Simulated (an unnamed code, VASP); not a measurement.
# SnO2: VASP beside the unnamed code, part 2 of 3

One calculation is typed for both programs; each brings its own data sets. How far apart do they land? The cell is taken from a series of runs on this material, whose earlier steps may have relaxed, scaled, displaced or heated it; both programs get it as it stands.

VASP 6.6.1 and the unnamed code.

So far: Set-up; the unnamed code: zone-centre phonons, PBE, pair 1; VASP: zone-centre phonons, PBE, pair 1.

### Step 3. VASP: zone-centre phonons, PBE, pair 1 (continued)

Level of this step: PBE; plane waves and PAW (Sn_d, O) (VASP).

Numbers of over 12 decimals in the logs are rounded to 6 here.

Parts of OUTCAR (step 3):

```text
ion  position               nearest neighbor table
   1  0.332  0.664  0.348-   2 2.18   3 2.18   2 2.21   2 2.21   3 2.21   3 2.21
   2  0.667  0.335  0.391-   1 2.18   1 2.21   1 2.21
   3  0.667  0.335  0.306-   1 2.18   1 2.21   1 2.21

  LATTYP: Found a base centered orthorhombic cell.
 ALAT       =     3.2254830621
 B/A-ratio  =     1.6654334688
 C/A-ratio  =     8.8978920203

 Subroutine GETGRP returns: Found  4 space group operations
 (whereof  2 operations were pure point group operations)

The static configuration has the point symmetry C_1h.
 The point group associated with its full space group is C_2v.

 Found     43 irreducible k-points:

   k-points           NKPTS =     43   k-points in BZ     NKDIM =     43   number of bands    NBANDS=     19

   dimension x,y,z NGX =    28 NGY =   28 NGZ =  240
   dimension x,y,z NGXF=    56 NGYF=   56 NGZF=  480

   ENCUT  =  600.0 eV  44.10 Ry    6.64 a.u.   6.44  6.26 57.32*2*pi/ulx,y,z

   NELECT =      26.0000    total number of electrons

 k-points in reciprocal lattice and weights: Automatic mesh
   0.00000000  0.00000000  0.00000000       0.007
   0.08333333  0.00000000  0.00000000       0.028
   0.16666667 -0.00000000  0.00000000       0.028
   0.25000000 -0.00000000  0.00000000       0.028
   0.33333333  0.00000000  0.00000000       0.028
   0.41666667  0.00000000  0.00000000       0.028
   0.50000000 -0.00000000  0.00000000       0.014
   0.00000000  0.08333333  0.00000000       0.014
   0.08333333  0.08333333  0.00000000       0.028
[...]
0.16666667  0.41666667  0.00000000       0.014
   0.00000000  0.50000000  0.00000000       0.007

 average (electrostatic) potential at core
       1-112.4893       2 -80.3040       3 -80.3040

  Total       -2.8318547     -0.8386206      0.0740888     -0.0000000      0.0000000      0.0000000
  in kB      -18.2478973     -5.4039009      0.4774130     -0.0000000      0.0000000      0.0000000
  external PRESSURE =      -7.7247951 kB  Pullay stress =       0.0000000 kB

  energy-cutoff  :      600.00
  volume of cell :      248.64
      direct lattice vectors                 reciprocal lattice vectors
     3.225483062  0.000000000  0.000000000     0.310031081  0.186156389  0.000000000
    -1.612741531  2.685913722  0.000000000     0.000000000  0.372312778  0.000000000
     0.000000000  0.000000000 28.700000000     0.000000000  0.000000000  0.034843206

 POSITION                                       TOTAL-FORCE (eV/Angst)
 -----------------------------------------------------------------------------------
     -0.00000      1.78419     10.00000        -0.000000     -0.013911      0.000000
      1.61274      0.89851     11.22593         0.000000      0.006956      0.062086
      1.61274      0.89851      8.77407         0.000000      0.006956     -0.062086
 -----------------------------------------------------------------------------------
    total drift:                                0.000000      0.000565     -0.000046

 Eigenvectors and eigenvalues of the dynamical matrix
 ----------------------------------------------------

   1 f  =   18.435544 THz   115.833941 2PiTHz  614.943563 cm-1    76.243250 meV
             X         Y         Z           dx          dy          dz
     -0.000000  1.784191 10.000000     0.000000    0.014421   -0.000000
      1.612742  0.898514 11.225929    -0.000000   -0.019308   -0.706770
      1.612742  0.898514  8.774071    -0.000000   -0.019308    0.706770

   2 f  =   14.497395 THz    91.089819 2PiTHz  483.581042 cm-1    59.956381 meV
             X         Y         Z           dx          dy          dz
     -0.000000  1.784191 10.000000     0.000000    0.000000    0.460408
      1.612742  0.898514 11.225929    -0.000000   -0.024960   -0.627208
      1.612742  0.898514  8.774071     0.000000    0.024960   -0.627208

   3 f  =    9.416076 THz    59.162951 2PiTHz  314.086491 cm-1    38.941744 meV
             X         Y         Z           dx          dy          dz
     -0.000000  1.784191 10.000000    -0.000000   -0.460328    0.000000
      1.612742  0.898514 11.225929     0.000000    0.627353   -0.021835
      1.612742  0.898514  8.774071     0.000000    0.627353    0.021835

   4 f  =    8.781392 THz    55.175116 2PiTHz  292.915721 cm-1    36.316904 meV
             X         Y         Z           dx          dy          dz
     -0.000000  1.784191 10.000000     0.460203   -0.000000    0.000000
      1.612742  0.898514 11.225929    -0.627779    0.000000   -0.000000
      1.612742  0.898514  8.774071    -0.627779    0.000000    0.000000

   5 f  =    0.010580 THz     0.066477 2PiTHz    0.352915 cm-1     0.043756 meV
             X         Y         Z           dx          dy          dz
     -0.000000  1.784191 10.000000    -0.000000   -0.000000    0.887497
      1.612742  0.898514 11.225929    -0.000000   -0.002444    0.325835
      1.612742  0.898514  8.774071    -0.000000    0.002444    0.325835

   6 f/i=    0.004762 THz     0.029921 2PiTHz    0.158847 cm-1     0.019695 meV
             X         Y         Z           dx          dy          dz
     -0.000000  1.784191 10.000000     0.000000    0.887632    0.000000
      1.612742  0.898514 11.225929     0.000000    0.325661    0.000159
      1.612742  0.898514  8.774071     0.000000    0.325661   -0.000159

   7 f/i=    0.005819 THz     0.036564 2PiTHz    0.194114 cm-1     0.024067 meV
             X         Y         Z           dx          dy          dz
     -0.000000  1.784191 10.000000     0.887814   -0.000000    0.000000
      1.612742  0.898514 11.225929     0.325412   -0.000000    0.000000
      1.612742  0.898514  8.774071     0.325412   -0.000000    0.000000

   8 f/i=    3.096311 THz    19.454698 2PiTHz  103.281830 cm-1    12.805309 meV
             X         Y         Z           dx          dy          dz
     -0.000000  1.784191 10.000000     0.000000   -0.000000    0.019331
      1.612742  0.898514 11.225929    -0.000000    0.706662   -0.021027
      1.612742  0.898514  8.774071     0.000000   -0.706662   -0.021027

   9 f/i=    4.985325 THz    31.323718 2PiTHz  166.292526 cm-1    20.617636 meV
             X         Y         Z           dx          dy          dz
     -0.000000  1.784191 10.000000    -0.000000   -0.000000   -0.000000
      1.612742  0.898514 11.225929    -0.707107   -0.000000    0.000000
      1.612742  0.898514  8.774071     0.707107    0.000000    0.000000

 ELASTIC MODULI CONTR FROM IONIC RELAXATION (kBar)
 Direction    XX          YY          ZZ          XY          YZ          ZX
 --------------------------------------------------------------------------------
 XX          -2.1835     -0.9821    -28.1317     -0.0000      0.0000     -0.0000
 YY          -0.9821    -14.6529    -43.3529     -0.0000      0.0000     -0.0000
 ZZ         -28.1317    -43.3529   -428.7520     -0.0000      0.0000     -0.0000
 XY          -0.0000     -0.0000     -0.0000     -0.7090      0.0000     -0.0000
 YZ           0.0000      0.0000      0.0000      0.0000     -0.3391     -0.0000
 ZX          -0.0000     -0.0000     -0.0000     -0.0000     -0.0000      0.0000
 --------------------------------------------------------------------------------
```

### Step 4. Comparison

Known differences besides the potentials themselves: fixed occupations in the unnamed code, narrow Gaussian smearing in VASP; the unnamed code cuts the interaction across the vacuum, VASP repeats the sheet without a dipole correction; the cutoff is 420 eV in the unnamed code and 600 eV in VASP. Total energies have different zeros and are not compared.

The two programs side by side:

| quantity | unnamed code | VASP | difference |
| --- | --- | --- | --- |
| optical mode 1 (imaginary, printed as negative) (cm⁻¹) | -175.2 | -166.3 | -8.9 |
| optical mode 2 (imaginary, printed as negative) (cm⁻¹) | -115.5 | -103.3 | -12.2 |
| optical mode 3 (cm⁻¹) | 287.3 | 292.9 | -1.92 % |
| optical mode 4 (cm⁻¹) | 309.1 | 314.1 | -1.59 % |
| optical mode 5 (cm⁻¹) | 484.7 | 483.6 | +0.24 % |
| optical mode 6 (cm⁻¹) | 614.3 | 614.9 | -0.10 % |

Modes are paired by rising frequency, not by their patterns, so a pair may set unlike modes beside each other; they are those without the splitting of longitudinal modes. Where the cell holds vacuum, a pressure given here is an average over it and none of the material.

### Step 5. The unnamed code: zone-centre phonons, PBE, pair 2

Second derivatives magnify differences that forces hide, and they need a tight electronic threshold.

The cell is taken from a series of runs on this material, whose earlier steps may have relaxed, scaled, displaced or heated it; both programs get it as it stands.

input.yaml reads:

```yaml
crystal:
  lattice:
    - [3.1014260212, 0.0, 0.0]
    - [-1.5507130106, 2.7933502712, 0.0]
    - [0.0, 0.0, 28.7]
  atoms:
    - { symbol: Sn, position: [0.3341663637, 0.6683327274, 0.3484320557] }
    - { symbol: O, position: [0.6662501514, 0.3325003029, 0.3911488716] }
    - { symbol: O, position: [0.6662501514, 0.3325003029, 0.3057152399] }
  periodic: [true, true, false]
kpoints:
  mp_grid: { grid: [12, 12, 1] }
hamiltonian:
  xc: pbe
  pseudopotentials: { kind: paw, paw: { folder: soft_1 } }
scf:
  occupations: { method: fixed }
output:
  eigenvalues: true
phonons:
  method: dfpt
```

The run is started by

```
$ dft run input.yaml --threads 4 --pin off --max-ram 16384MiB --backend cpu --events-out ev --progress --plain --runs-dir out
```

The log of the run:

```text
[...]
Crystal: 3 atoms, lattice volume = 248.639 Å³
Basis set: ecut = 420 eV, 4855 PW (Γ), exchange–correlation on 48×48×384 points (8 copies of the dense FFT grid, shifted against one another)
Bands: 17, of which v1, the nominal top of the filled ones, is band 13 counted from 1 (12 counted from 0)
Symmetry: 4 space group operations
[...]
k-point 2: bands = [... 9 lower, -10.1182, -10.0244, -9.1787, -8.7792, -6.7691, -1.9259, -0.5580, 0.1876]
  k-point 42: bands = [... 9 lower, -11.5057, -11.3363, -9.8981, -8.3648, -4.5673, -3.3773, 0.6443, 0.9838]
[...]
ASR residual: 1.902e-4 → 0.000e0 eV/Å²; symmetrization residual: 1.274e-5 eV/Å²
[...]
ASR residual per site (eV/Å²): 1.90e-4 3.20e-5 3.49e-5
  Γ frequencies (cm⁻¹): -175.67 -114.07 0.00 0.00 0.00 287.11 309.43 484.73 614.30
[...]
[key lines of the parts left out:]
SCF converged after 10 iterations
Free energy (F): -7157.092639 eV
Fermi energy:    -8.312182 eV
```

The job ended after 50 s (4 threads of Arm Neoverse V1, shared host; peak memory 0.98 GiB).

### Step 6. VASP: zone-centre phonons, PBE, pair 2

The same cell, functional and mesh now go to VASP, with its own data sets.

INCAR reads:

```
SYSTEM = SnO2
PREC = Accurate
ENCUT = 600
EDIFF = 1E-08
NELM = 120
ISMEAR = 0
SIGMA = 0.01
LREAL = .FALSE.
ALGO = Normal
GGA = PE
NBANDS = 19
LORBIT = 11
LWAVE = .FALSE.
LCHARG = .FALSE.
ISIF = 2
IBRION = 8
LASPH = .TRUE.
GGA_COMPAT = .FALSE.
EFERMI = MIDGAP
NELMDL = -8
KPAR = 2
```

POSCAR reads:

```
SnO2
1.0
    3.1014260212      0.0000000000      0.0000000000
   -1.5507130106      2.7933502712      0.0000000000
    0.0000000000      0.0000000000     28.7000000000
Sn O
1 2
Direct
    0.3341663637      0.6683327274      0.3484320557
    0.6662501514      0.3325003029      0.3911488716
    0.6662501514      0.3325003029      0.3057152399
```

KPOINTS reads:

```
Automatic mesh
0
Gamma
12 12 1
0 0 0
```

The projector-augmented-wave data sets are Sn_d and O (PBE family, release 64).

The run is started by

```
$ mpirun -np 2 vasp_std
```

The log of the run:

```text
[... set-up lines as in an earlier step ...]
 entering main loop
       N       E                     dE             d eps       ncg     rms          rms(c)
DAV:   1     0.250969588554E+03    0.25097E+03   -0.12312E+04  1826   0.124E+03
DAV:   2     0.189691726704E+02   -0.23200E+03   -0.22283E+03  2255   0.281E+02
DAV:   3    -0.184533981101E+02   -0.37423E+02   -0.36766E+02  1942   0.134E+02
DAV:   4    -0.196816263282E+02   -0.12282E+01   -0.12272E+01  2331   0.298E+01
[...]
DAV:  26    -0.166797219246E+02   -0.34429E-07   -0.13771E-10  1768   0.194E-04    0.103E-05
DAV:  27    -0.166797219545E+02   -0.29982E-07   -0.18363E-11  1622   0.855E-05    0.849E-06
DAV:  28    -0.166797219621E+02   -0.76147E-08    0.10337E-10  1543   0.650E-05
   1 F= -.16679722E+02 E0= -.16679722E+02  d E =-.145084-143
 Linear response reoptimize wavefunctions to high precision
DAV:   1    -0.166797219660E+02   -0.38622E-08    0.10936E-10  1604   0.468E-05
DAV:   2    -0.166797219660E+02    0.16371E-10    0.12424E-10  1343   0.179E-05
 Linear response DOF=           6
 Linear response progress:
[...]
RMM:  12    -0.358034356646E+00   -0.11085E-06   -0.41446E-08  3371   0.108E-04    0.429E-06
RMM:  13    -0.358034322619E+00    0.34026E-07   -0.36919E-08  3390   0.539E-05    0.143E-06
RMM:  14    -0.358034321282E+00    0.13371E-08   -0.91379E-09  3343   0.304E-05    0.114E-06
 first order change of Fermi-energy  -0.60313E-01
 force on displaced ion       2 direction 2 :  -0.000  -1.179   0.460
 Linear response progress:
  Degree of freedom:   6/  6
       N       E                     dE             d eps       ncg     rms          rms(c)
RMM:   1    -0.409882068865E+00   -0.40988E+00    0.22305E-01  3273   0.395E+00
RMM:   2    -0.398952995983E+00    0.10929E-01   -0.12921E-02  2891   0.816E-01    0.206E-01
RMM:   3    -0.399378463530E+00   -0.42547E-03   -0.23486E-03  2992   0.327E-01    0.866E-02
RMM:   4    -0.399739573330E+00   -0.36111E-03   -0.25913E-04  2987   0.126E-01    0.765E-02
[...]
RMM:  18    -0.400103173395E+00    0.69801E-07   -0.29590E-08  3310   0.740E-05    0.355E-06
RMM:  19    -0.400103152907E+00    0.20488E-07    0.46775E-08  3362   0.328E-05    0.951E-07
RMM:  20    -0.400103150299E+00    0.26084E-08   -0.17596E-09  3186   0.225E-05    0.630E-07
 first order change of Fermi-energy  -0.85028E+00
 force on displaced ion       2 direction 3 :  -0.000   0.458 -16.532
 Linear response finished
```

Parts of OUTCAR (step 6):

```text
  Total       -0.7531237     -2.9065895      0.0742172      0.0000000      0.0000000      0.0000000
  in kB       -4.8529763    -18.7294731      0.4782404      0.0000000      0.0000000      0.0000000
  external PRESSURE =      -7.7014030 kB  Pullay stress =       0.0000000 kB

 POSITION                                       TOTAL-FORCE (eV/Angst)
 -----------------------------------------------------------------------------------
      0.00000      1.86689     10.00000         0.000000      0.014396      0.000000
      1.55071      0.92879     11.22597        -0.000000     -0.007198      0.062153
      1.55071      0.92879      8.77403        -0.000000     -0.007198     -0.062153
 -----------------------------------------------------------------------------------
    total drift:                                0.000001      0.000423     -0.000081

[... 1 part as in an earlier step ...]

[... 1 further part left out ...]
```

### Step 7. Differences

Compared:

| quantity | unnamed code | VASP | difference |
| --- | --- | --- | --- |
| optical mode 1 (imaginary, printed as negative) (cm⁻¹) | -175.7 | -167.1 | -8.6 |
| optical mode 2 (imaginary, printed as negative) (cm⁻¹) | -114.1 | -100.9 | -13.2 |
| optical mode 3 (cm⁻¹) | 287.1 | 292.8 | -1.94 % |
| optical mode 4 (cm⁻¹) | 309.4 | 314.8 | -1.70 % |
| optical mode 5 (cm⁻¹) | 484.7 | 483.6 | +0.23 % |
| optical mode 6 (cm⁻¹) | 614.3 | 615.0 | -0.11 % |

Modes are paired by rising frequency, not by their patterns, so a pair may set unlike modes beside each other; they are those without the splitting of longitudinal modes. Where the cell holds vacuum, a pressure given here is an average over it and none of the material.

[end of part 2 of 3]

[Lines on the potential files, build, host, timing and source positions are cut from VASP's logs without a mark.]

[Logs are printed without paths, hosts, clocks, repeated set-up lines and the standing remarks that a program may print on its own settings, such as how far it seeks lower states.]

[Hosts, paths, dates, database ids (printed as entryN), source tags and the programs' standing remarks are cut or masked in the printed files.]

[VASP runs that did not converge can be left out without a line of their own.]
